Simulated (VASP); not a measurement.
# Si (a cell with a defect) in VASP: single point with PBE+D3(BJ)

Aim: the single point of Si (a cell with a defect) with PBE+D3(BJ).

All numbers are computed with VASP 6.6.1; they aren't measurements. Logs are shortened: lines on timing, memory, paths and dates and some standing lists are left out, and cuts for length are marked.

## Step 1: The cell of the first run

The cell holds a defect, 17 atoms: a = 7.679 Å, b = 7.679 Å, c = 7.679 Å, α = 60.00°, β = 60.00°, γ = 60.00°.

## Step 2: Single point, PBE+D3(BJ)

File INCAR:

```
PREC     = Accurate       # precision mode
ENCUT    = 520            # plane-wave cutoff, eV
EDIFF    = 1E-6           # SCF threshold, eV
ISMEAR   = 0              # smearing method
SIGMA    = 0.02           # smearing width, eV
LREAL    = Auto         
LASPH    = True           # aspherical terms in the spheres
NELM     = 80             # most SCF steps
ALGO     = Normal         # electronic algorithm
ISIF     = 2              # what is computed and relaxed
LWAVE    = False          # write WAVECAR
LCHARG   = False          # write CHGCAR
GGA      = PE             # functional
IVDW     = 12             # dispersion correction
NBANDS   = 48             # bands
```

File KPOINTS:

```
Automatic mesh
0
Gamma
  2 2 2
```

File POSCAR:

```
Si
1.0
    0.0000000000      5.4300000000      5.4300000000
    5.4300000000      0.0000000000      5.4300000000
    5.4300000000      5.4300000000      0.0000000000
Si
17
Direct
   -0.0114913444      0.0334721915     -0.0111885820
    0.1213010129      0.1390662063      0.1216264273
    0.0158721915     -0.0018029466      0.4928545120
    0.1209470534      0.1394299263      0.6176958564
    0.0002493554      0.5116998158      0.0005598527
    0.1128808471      0.6605574586      0.1132097606
   -0.0001179558      0.5119851750      0.4873739411
    0.1630139042      0.6237593923      0.6068511050
    0.4925350829     -0.0018183241      0.0161833333
    0.6173844383      0.1394023020      0.1212790976
    0.4921484346     -0.0012907919      0.4924913444
    0.6491959484      0.0513416206      0.6494941068
    0.4870492634      0.5119691529      0.0002080110
    0.6065357274      0.6237357274      0.1633421731
    0.5217907919      0.4334180479      0.5221248619
    0.6056663904      0.6243116943      0.6059936464
    0.7884203499      0.6333420810      0.7887507366
```

Potentials or basis: VASP PAW PBE potentials, release 64 (Si).

On the command line:

```
$ cat potpaw_PBE.64/Si/POTCAR > POTCAR
$ mpirun -np 1 vasp_std > vasp.out
```

OUTCAR:

```text
PREC = Accurate
   ENCUT = 520
   EDIFF = 1E-6
   ISMEAR = 0
   LREAL = Auto
   LASPH = True
   NELM = 80
   ISIF = 2
   GGA = PE
   IVDW = 12
 IVDW          = 12

 ion  position               nearest neighbor table
   1  0.989  0.033  0.989-   4 2.33  10 2.33   2 2.33   6 2.34
   2  0.121  0.139  0.122-   1 2.33   3 2.33   9 2.33   5 2.34
   3  0.016  0.998  0.493-   4 2.33   2 2.33  12 2.34   8 2.35
   4  0.121  0.139  0.618-   1 2.33   3 2.33  11 2.33   7 2.34
   5  0.000  0.512  0.001-   2 2.34   6 2.35  17 2.40   8 2.48  14 2.48
   6  0.113  0.661  0.113-   1 2.34   5 2.35   7 2.35  13 2.35
   7  1.000  0.512  0.487-   4 2.34   6 2.35  17 2.40  16 2.48   8 2.48
   8  0.163  0.624  0.607-  15 2.30   3 2.35  17 2.47   5 2.48   7 2.48
   9  0.493  0.998  0.016-  10 2.33   2 2.33  12 2.34  14 2.35
  10  0.617  0.139  0.121-   1 2.33   9 2.33  11 2.33  13 2.34
  11  0.492  0.999  0.492-   4 2.33  10 2.33  12 2.35  16 2.35
  12  0.649  0.051  0.649-   3 2.34   9 2.34  11 2.35  15 2.40  17 2.62
  13  0.487  0.512  0.000-  10 2.34   6 2.35  17 2.40  16 2.48  14 2.48
  14  0.607  0.624  0.163-  15 2.30   9 2.35  17 2.47   5 2.48  13 2.48
  15  0.522  0.433  0.522-  16 2.30   8 2.30  14 2.30  12 2.40
  16  0.606  0.624  0.606-  15 2.30  11 2.35  17 2.47  13 2.48   7 2.48
  17  0.788  0.633  0.789-   7 2.40  13 2.40   5 2.40  14 2.47   8 2.47  16 2.47  12 2.62

  LATTYP: Found a face centered cubic cell.
 ALAT       =    10.8600000000

  Lattice vectors:

 A1 = (   0.0000000000,   5.4300000000,   5.4300000000)
 A2 = (   5.4300000000,   0.0000000000,   5.4300000000)
 A3 = (   5.4300000000,   5.4300000000,   0.0000000000)

Analysis of symmetry for initial positions (statically):
=====================================================================
 Subroutine PRICEL returns:
 Original cell was already a primitive cell.

 Routine SETGRP: Setting up the symmetry group for a
 face centered cubic supercell.

 Subroutine GETGRP returns: Found  1 space group operations
 (whereof  1 operations were pure point group operations)
 out of a pool of 48 trial point group operations.

The static configuration has the point symmetry C_1 .

Analysis of symmetry for dynamics (positions and initial velocities):
=====================================================================
 Subroutine PRICEL returns:
 Original cell was already a primitive cell.

 Routine SETGRP: Setting up the symmetry group for a
 face centered cubic supercell.

 Subroutine GETGRP returns: Found  1 space group operations
 (whereof  1 operations were pure point group operations)
 out of a pool of 48 trial point group operations.

The dynamic configuration has the point symmetry C_1 .

[... 120 lines left out ...]
   TEBEG  =    0.0;   TEEND  =   0.0 temperature during run
   PSTRESS=    0.0 pullay stress
   NELECT =      68.0000    total number of electrons
   NUPDOWN=      -1.0000    fix difference up-down
   EMIN   =  10.00;   EMAX   =-10.00  energy-range for DOS
   EFERMI =   0.00;   METHOD = LEGACY
   ISMEAR =     0;   SIGMA  =   0.02  broadening in eV -4-tet -1-fermi 0-gaus
   EFERMI_NEDOS =   21; number of points for ismear=-14 and -15
   IALGO  =     38    algorithm
   IMIX   =      4    mixing-type and parameters
     AMIX     =   0.40;   BMIX     =  1.00
     AMIX_MAG =   1.60;   BMIX_MAG =  1.00
  volume/ion in A,a.u.               =      18.84       127.11
  Fermi-wavevector in a.u.,A,eV,Ry     =   0.976715  1.845724 12.979587  0.953973
  Thomas-Fermi vector in A             =   2.107356
   LORBIT       =      0    0 simple, 1 ext, 2 COOP (PROOUT), +10 PAW based schemes
   GGA     = PE    functional components
   LHFCALC =     F    Hartree Fock is set to
   AEXX    =    0.0000 exact exchange contribution
   IVDW    =    12    specifies the selected vdW correction
   LEPSILON=     F    determine dielectric tensor
   LRPA    =     F    only Hartree local field effects (RPA)
 non-spin polarized calculation
 Gauss-broadening in eV      SIGMA  =   0.02
  energy-cutoff  :      520.00
  volume of cell :      320.21
 maximum number of plane-waves:      8646
 NGX is ok and might be reduce to    60
   NGX = 29   NGY = 29   NGZ = 29

 number of electron      68.0000000 magnetization

 Free energy of the ion-electron system (eV)
  ---------------------------------------------------
  ext. energy  EPLUGINS =         0.00000000
  ---------------------------------------------------
  free energy    TOTEN  =       -87.70949845 eV

  energy without entropy =      -87.70562789  energy(sigma->0) =      -87.70756317

 E-fermi :   6.7711     XC(G=0):  -9.6968

 val. band max:        6.7273060183   @ k =   0.0000   0.0000   0.0000
 cond. band min:       6.7769823666   @ k =   0.5000   0.0000   0.5000
 fundamental gap:      0.0496763483
 Fermi energy:         6.7711002498

 k-point     1 :       0.0000    0.0000    0.0000
  band No.  band energies     occupation
      1      -6.2300      2.00000
      2      -3.8611      2.00000
      3      -3.5900      2.00000
      4      -3.5891      2.00000
      5      -3.4047      2.00000
      6      -2.7258      2.00000
[... 381 lines left out ...]
     45      10.2843      0.00000
     46      10.4002      0.00000
 [bands above 46 left out]

------------------------ aborting loop because EDIFF is reached ----------------------------------------

 Edisp (eV)   -5.64612

 E8    (eV) :    -2.3356

  FORCE on cell =-STRESS in cart. coord.  units (eV):
  Direction    XX          YY          ZZ          XY          YZ          ZX
  --------------------------------------------------------------------------------------
  -------------------------------------------------------------------------------------
  Total       2.84239     2.74883     2.84090     1.12075     1.12192    -1.18878
  in kB      14.22212    13.75398    14.21470     5.60778     5.61360    -5.94816
  external pressure =       14.06 kB  Pullay stress =        0.00 kB

 VOLUME and BASIS-vectors are now :
 -----------------------------------------------------------------------------
  energy-cutoff  :      520.00
  volume of cell :      320.21
      direct lattice vectors                 reciprocal lattice vectors
     0.000000000  5.430000000  5.430000000    -0.092081031  0.092081031  0.092081031
     5.430000000  0.000000000  5.430000000     0.092081031 -0.092081031  0.092081031
     5.430000000  5.430000000  0.000000000     0.092081031  0.092081031 -0.092081031

 POSITION                                       TOTAL-FORCE (eV/Angst)
 -----------------------------------------------------------------------------------
      5.55100     10.73685      5.54936        -0.010090      0.016574     -0.010854
      1.41556      1.31910      1.41379        -0.002684     -0.014996     -0.001690
      8.09641      2.76239      5.50640        -0.007444      0.006160      0.007130
      4.11119      4.01083      1.41385         0.011835      0.003388     -0.001165
      2.78157      0.00439      2.77988        -0.009505      0.007012     -0.009173
      4.20156      1.22767      4.19977        -0.012039      0.009847     -0.012412
[... 9 lines left out ...]
      6.68056      6.57931      6.67878         0.005717     -0.000767      0.005172
      7.72196      8.56404      7.72017         0.042773     -0.038175      0.043652
 -----------------------------------------------------------------------------------
    total drift:                               -0.001916      0.007758      0.002167

  FREE ENERGIE OF THE ION-ELECTRON SYSTEM (eV)
  ---------------------------------------------------
  free  energy   TOTEN  =       -93.3556219735 eV

  energy  without entropy=      -93.3517514107  energy(sigma->0) =      -93.35368669
```

OSZICAR:

```text
N       E                     dE             d eps       ncg     rms          rms(c)
DAV:   1     0.163653624080E+03    0.16365E+03   -0.26089E+04   768   0.117E+03
DAV:   2    -0.736879824296E+02   -0.23734E+03   -0.22427E+03   920   0.171E+02
DAV:   3    -0.889169802038E+02   -0.15229E+02   -0.14892E+02  1016   0.379E+01
DAV:   4    -0.892403336561E+02   -0.32335E+00   -0.32221E+00   944   0.671E+00
DAV:   5    -0.892483514063E+02   -0.80178E-02   -0.80115E-02   976   0.102E+00    0.144E+01
DAV:   6    -0.881404695433E+02    0.11079E+01   -0.96913E-01   904   0.301E+00    0.877E+00
DAV:   7    -0.877025675032E+02    0.43790E+00   -0.10228E+00   896   0.312E+00    0.153E+00
DAV:   8    -0.877080146400E+02   -0.54471E-02   -0.96250E-02   960   0.108E+00    0.482E-01
DAV:   9    -0.877079248410E+02    0.89799E-04   -0.11713E-02   944   0.374E-01    0.286E-01
DAV:  10    -0.877090469930E+02   -0.11222E-02   -0.29675E-03   888   0.185E-01    0.137E-01
DAV:  11    -0.877094375020E+02   -0.39051E-03   -0.46314E-04   920   0.796E-02    0.536E-02
DAV:  12    -0.877094933699E+02   -0.55868E-04   -0.78719E-05   880   0.328E-02    0.107E-02
DAV:  13    -0.877094976464E+02   -0.42765E-05   -0.61788E-06   960   0.923E-03    0.633E-03
DAV:  14    -0.877094984521E+02   -0.80562E-06   -0.86214E-07   568   0.344E-03
   1 F= -.93355622E+02 E0= -.93353687E+02  d E =-.387056E-02
```

stdout:

```text
POSCAR found type information on POSCAR Si
 POSCAR found :  1 types and      17 ions
 scaLAPACK will be used
 LDA part: xc-table for (Slater+PW92), standard interpolation
 POSCAR, INCAR and KPOINTS ok, starting setup
 FFT: planning ... GRIDC
 FFT: planning ... GRID_SOFT
 FFT: planning ... GRID
 WAVECAR not read
 entering main loop
```

It took 98 s on 1 thread of Intel Xeon 6975P-C (Granite Rapids), shared host; peak memory 0.46 GiB.

Results:

- Free energy: -93.3556 eV
- Pressure: 1.4 GPa
- Largest force: 0.072 eV/Å
- Band gap on the k mesh: zero (band 34 reaches 6.78 eV, above the bottom of band 35 at 6.72 eV)
- Dispersion energy per atom: -0.332 eV

Forces in eV/Å, atoms in the order of the input:
```
Si  -0.010  0.017 -0.011
Si  -0.003 -0.015 -0.002
Si  -0.007  0.006  0.007
Si   0.012  0.003 -0.001
Si  -0.010  0.007 -0.009
Si  -0.012  0.010 -0.012
Si  -0.013  0.008 -0.002
Si  -0.003 -0.010  0.011
Si   0.008  0.007 -0.007
Si  -0.001  0.003  0.012
Si  -0.008 -0.004 -0.008
Si   0.001 -0.006  0.000
Si  -0.002  0.009 -0.014
Si   0.011 -0.011 -0.003
Si  -0.011  0.014 -0.011
Si   0.006 -0.001  0.005
Si   0.043 -0.038  0.044
```

Caveat: the k points lie up to 0.50 Å⁻¹ apart.
